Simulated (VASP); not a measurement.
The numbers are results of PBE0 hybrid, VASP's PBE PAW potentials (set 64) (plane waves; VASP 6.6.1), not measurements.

VASP ran on this input.

**POSCAR**
```
Si
1
    0.0000000000     2.7515180000     2.7515180000
    2.7515180000     0.0000000000     2.7515180000
    2.7515180000     2.7515180000     0.0000000000
Si
2
Direct
  0.2500000000   0.2500000000   0.2500000000
  0.0000000000   0.0000000000   0.0000000000
```

File KPOINTS:
```
kpoints
0
G
 5 5 5
0.5 0.5 0.5
```

**INCAR**
```
AEXX  =  0.25
ALGO  =  Normal
EDIFF  =  1E-6
ENCUT  =  300
GGA  =  PE
HFRCUT  =  -1
ISIF  =  2
ISMEAR  =  0
ISYM  =  3
LASPH  =  T
LCHARG  =  F
LHFCALC  =  T
LREAL  =  F
LWAVE  =  F
NELM  =  100
PREC  =  Accurate
PRECFOCK  =  Fast
SIGMA  =  0.01
SYSTEM  =  Si
```

POTCAR, in this order: Si (PBE.64 set). Program: vasp_std.

Output of the run:

**OUTCAR**
```
 ion  position               nearest neighbor table
   1  0.250  0.250  0.250-   2 2.38   2 2.38   2 2.38   2 2.38
   2  0.000  0.000  0.000-   1 2.38   1 2.38   1 2.38   1 2.38
  LATTYP: Found a face centered cubic cell.
 ALAT       =     5.5030360000
 Subroutine PRICEL returns:
 Original cell was already a primitive cell.
 Subroutine GETGRP returns: Found 48 space group operations
The static configuration has the point symmetry T_d .
 The point group associated with its full space group is O_h .
The dynamic configuration has the point symmetry T_d .
 Subroutine INISYM returns: Found 48 space group operations
 Subroutine IBZKPT returns following result:
 Found     19 irreducible k-points:

 Following reciprocal coordinates:
            Coordinates               Weight
  0.100000  0.100000  0.100000      8.000000
  0.300000  0.100000  0.100000     24.000000
  0.500000  0.100000  0.100000     24.000000
 -0.300000  0.100000  0.100000     24.000000
 -0.100000  0.100000  0.100000     24.000000
  0.300000  0.300000  0.100000     24.000000
  0.500000  0.300000  0.100000     48.000000
 -0.300000  0.300000  0.100000     48.000000
 -0.100000  0.300000  0.100000     48.000000
  0.500000  0.500000  0.100000     24.000000
 -0.300000  0.500000  0.100000     48.000000
 -0.100000  0.500000  0.100000     24.000000
 -0.300000 -0.300000  0.100000     24.000000
  0.300000  0.300000  0.300000      8.000000
  0.500000  0.300000  0.300000     24.000000
 -0.300000  0.300000  0.300000     24.000000
  0.500000  0.500000  0.300000     24.000000
 -0.300000  0.500000  0.300000     24.000000
  0.500000  0.500000  0.500000      4.000000
 Subroutine IBZKPT_HF returns following result:
   k-points           NKPTS =     19   k-points in BZ     NKDIM =    500   number of bands    NBANDS=      8
   number of dos      NEDOS =    301   number of ions     NIONS =      2
   total plane-waves  NPLWV =  13824
   dimension x,y,z NGX =    24 NGY =   24 NGZ =   24
   dimension x,y,z NGXF=    48 NGYF=   48 NGZF=   48
   ions per type =               2
   PREC   = accura    normal or accurate (medium, high low for compatibility)
   ISTART =      0    job   : 0-new  1-cont  2-samecut
   ICHARG =      2    charge: 1-file 2-atom 10-const
   ISPIN  =      1    spin polarized calculation?
   LNONCOLLINEAR =      F non collinear calculations
   LSORBIT =      F    spin-orbit coupling
   INIWAV =      1    electr: 0-lowe 1-rand  2-diag
   ENCUT  =  300.0 eV  22.05 Ry    4.70 a.u.   5.50  5.50  5.50*2*pi/ulx,y,z
   NELM   =    100;   NELMIN=  2; NELMDL= -5     # of ELM steps
   EDIFF  = 0.1E-05   stopping-criterion for ELM
   LREAL  =      F    real-space projection
   NLSPLINE    = F    spline interpolate recip. space projectors
   LMAXMIX     =    2 max onsite mixed and CHGCAR
   VOSKOWN=      0    Vosko Wilk Nusair interpolation
   EDIFFG = 0.1E-04   stopping-criterion for IOM
   NSW    =      0    number of steps for IOM
   NBLOCK =      1;   KBLOCK =      1    inner block; outer block
   IBRION =     -1    ionic relax: 0-MD 1-quasi-New 2-CG
   NFREE  =      0    steps in history (QN), initial steepest desc. (CG)
   ISIF   =      2    stress and relaxation
   ISYM   =      3    0-nonsym 1-usesym 2-fastsym
   TEIN   =    0.0    initial temperature
   TEBEG  =    0.0;   TEEND  =   0.0 temperature during run
   SMASS  =  -3.00    Nose mass-parameter (am)
   PSTRESS=    0.0 pullay stress
   NELECT =       8.0000    total number of electrons
   EFERMI =   0.00;   METHOD = LEGACY
   ISMEAR =     0;   SIGMA  =   0.01  broadening in eV -4-tet -1-fermi 0-gaus
   IALGO  =     38    algorithm
   LDIAG  =      T    sub-space diagonalisation (order eigenvalues)
   IMIX   =      1    mixing-type and parameters
     AMIX     =   0.40;   BMIX     =  1.00
...
```

**OSZICAR**
```
       N       E                     dE             d eps       ncg     rms          rms(c)
DAV:   1    -0.263421592524E+03   -0.26342E+03   -0.23755E+03   304   0.490E+02
DAV:   2    -0.276003105515E+03   -0.12582E+02   -0.11819E+02   464   0.660E+01
DAV:   3    -0.276177752591E+03   -0.17465E+00   -0.17465E+00   392   0.957E+00
DAV:   4    -0.276178362101E+03   -0.60951E-03   -0.60971E-03   472   0.600E-01
DAV:   5    -0.138804287563E+02    0.26230E+03   -0.21388E+00   336   0.957E+00    0.725E+00
DAV:   6    -0.136516466312E+02    0.22878E+00   -0.17501E-01   448   0.247E+00    0.492E+00
DAV:   7    -0.135733995133E+02    0.78247E-01   -0.78831E-02   400   0.158E+00    0.296E+00
DAV:   8    -0.135527064864E+02    0.20693E-01   -0.29863E-02   400   0.979E-01    0.169E+00
DAV:   9    -0.135475946789E+02    0.51118E-02   -0.88316E-03   384   0.550E-01    0.952E-01
DAV:  10    -0.135463619378E+02    0.12327E-02   -0.23492E-03   392   0.299E-01    0.525E-01
DAV:  11    -0.135460865897E+02    0.27535E-03   -0.62138E-04   408   0.159E-01    0.284E-01
DAV:  12    -0.135460443533E+02    0.42236E-04   -0.16412E-04   408   0.829E-02    0.152E-01
DAV:  13    -0.135460515011E+02   -0.71478E-05   -0.50092E-05   408   0.487E-02    0.804E-02
DAV:  14    -0.135460636138E+02   -0.12113E-04   -0.17242E-05   408   0.300E-02    0.428E-02
DAV:  15    -0.135460722132E+02   -0.85994E-05   -0.66446E-06   416   0.192E-02    0.231E-02
DAV:  16    -0.135460772349E+02   -0.50217E-05   -0.27295E-06   416   0.126E-02    0.131E-02
DAV:  17    -0.135460799258E+02   -0.26909E-05   -0.11747E-06   368   0.837E-03    0.786E-03
DAV:  18    -0.135460813008E+02   -0.13750E-05   -0.51278E-07   288   0.561E-03    0.503E-03
DAV:  19    -0.135460819831E+02   -0.68231E-06   -0.24963E-07   224   0.401E-03
   1 F= -.13546082E+02 E0= -.13546082E+02  d E =-.520863E-51
```

### OUTCAR
```
------------------------ aborting loop because EDIFF is reached ----------------------------------------
  FORCE on cell =-STRESS in cart. coord.  units (eV):
  Direction    XX          YY          ZZ          XY          YZ          ZX
  --------------------------------------------------------------------------------------
  Total       -0.9717867     -0.9717867     -0.9717867      0.0000000      0.0000000     -0.0000000
  in kB      -37.3709792    -37.3709792    -37.3709792      0.0000000      0.0000000     -0.0000000
  external PRESSURE =     -37.3709792 kB  Pullay stress =       0.0000000 kB
  volume of cell :       41.66
      direct lattice vectors                 reciprocal lattice vectors
     0.000000000  2.751518000  2.751518000    -0.181717874  0.181717874  0.181717874
     2.751518000  0.000000000  2.751518000     0.181717874 -0.181717874  0.181717874
     2.751518000  2.751518000  0.000000000     0.181717874  0.181717874 -0.181717874
 POSITION                                       TOTAL-FORCE (eV/Angst)
 -----------------------------------------------------------------------------------
      1.37576      1.37576      1.37576         0.000000      0.000000      0.000000
      0.00000      0.00000      0.00000        -0.000000     -0.000000     -0.000000
 -----------------------------------------------------------------------------------
    total drift:                               -0.000000     -0.000000      0.000000
  FREE ENERGIE OF THE ION-ELECTRON SYSTEM (eV)
  ---------------------------------------------------
  free  energy   TOTEN  =       -13.5460819831 eV

  energy  without entropy=      -13.5460819831  energy(sigma->0) =      -13.54608198

  exchange ACFDT corr.  =         0.00000000  see jH, gK, PRB 81, 115126
```
(Selected blocks of OUTCAR.)

The structure is diamond-type Si from a computed database's entry, with its cell scaled; how it stands against other phases isn't given here. The cell was not relaxed at this level, so the negative pressure mostly reflects a stretched cell, and it may hold some Pulay stress at this cutoff. The run is one of a series of settings (HFRCUT = -1, HFSCREEN removed against the base run), some of them coarse on purpose.
